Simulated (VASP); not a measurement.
Input:

```
CELL_PARAMETERS angstrom
      3.90000     0.00000     0.00000
      0.00000     3.90000     0.00000
      0.00000     0.00000     3.90000
ATOMIC_POSITIONS crystal
  Mg 0.00000 0.00000 0.00000
  Sr 0.50000 0.50000 0.50000
```

Level of theory: r2SCAN+rVV10, VASP's PBE PAW potentials (set 64) (plane waves; VASP). Run with 400 eV cut-off, 9×9×9 Γ-centred mesh, first-order Methfessel-Paxton smearing of 0.10 eV, potentials Mg Sr_sv.

Energy and stress use the plane-wave basis of the starting cell.

**Question.** The ions, cell shape and volume are relaxed. Which structure does the run end with?

**Answer.** 
```
CELL_PARAMETERS angstrom
      4.18016     0.00000     0.00000
      0.00000     4.18016     0.00000
      0.00000     0.00000     4.18016
ATOMIC_POSITIONS crystal
  Mg 0.00000 0.00000 0.00000
  Sr 0.50000 0.50000 0.50000
```
Space group Pm-3m (221), at a tolerance of 0.03 Å.

**Question.** How do energy and volume change from the first to the last step?

**Answer.** The energy (σ→0) changes by -115.6 meV/atom and the volume by +23.1 %, in 4 ionic steps.

| step | E(σ→0) (eV) | max force (eV/Å) | pressure (GPa) | volume (Å³) |
|---|---|---|---|---|
| 1 | -18.7389 | 0.000 | 6.25 | 59.32 |
| 2 | -18.9609 | 0.000 | 1.03 | 69.82 |
| 3 | -18.9697 | 0.000 | -0.15 | 73.54 |
| 4 | -18.9701 | 0.000 | -0.04 | 73.04 |

The structure comes from an SrMg entry (Pm-3m) of the Crystallography Open Database, whose conditions weren't checked. Its lattice constant of 3.90 Å is doubtful: the volume grows by far more than such a functional's usual error, so the change is no measure of the functional's accuracy. This run relaxes it. Symmetry was kept, so distortions that lower it aren't found.
